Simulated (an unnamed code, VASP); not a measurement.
## SnTeS in VASP and in the unnamed code

```
Sn S Te
1.0
     3.59095    0.00000    0.00000
    -1.79548    3.10986    0.00000
     0.00000    0.00000   32.00000
Sn S Te
1 1 1
Direct
  0.00000 0.00000 0.50969
  0.33333 0.66667 0.55809
  0.33333 0.66667 0.43222
```

The cell was built by a generator and needn't be a form met in nature.

Alike in both runs: functional PBE; dispersion D3(BJ); k mesh 6 × 6 × 1; occupations gaussian, width 0.1 eV; no spin polarisation.

The unnamed code relaxed the structure, and its values are those at the end. VASP's run is a single point on that final structure, the one shown.

|  | VASP | unnamed code |
| --- | --- | --- |
| version | VASP 6.6.1 | unnamed code |
| potentials or method | VASP PAW PBE potentials, release 64 (Sn_d, S, Te) | scalar-relativistic, plane waves, PAW |
| plane-wave cutoff (eV) | 520 | 420 |
| valence electrons in the cell | 26 | 36 |

The unnamed code gave:

- gap on the k mesh at the Fermi level (eV): none
- rms of the force components (eV/Å): 0.007
- work function, face that differs most (eV): 5.61

Which values does VASP return?

gap on the k mesh at the Fermi level (eV): none; rms of the force components (eV/Å): 0.006; work function, face that differs most (eV): 5.60.

A gap of «none» marks a metal or a gap that the smearing closes. With one functional, cell and mesh, what is left measures potentials, basis and numerics. The two sets of potentials don't hold the same shells in valence.

Spin-orbit coupling is left out, which matters for the levels of Te.

Cost of the runs:

- unnamed code: 81 s of wall time on 1 thread of an Arm Neoverse V1, started by `dft run input.yaml --threads 1 --pin off --max-ram 3072MiB --backend cpu --events-out ev --progress --plain --runs-dir out`.

Each run was timed once on a host shared with other jobs, which can slow it. The unnamed code's time covers its whole relaxation, of 12 steps. The unnamed code was a development build.
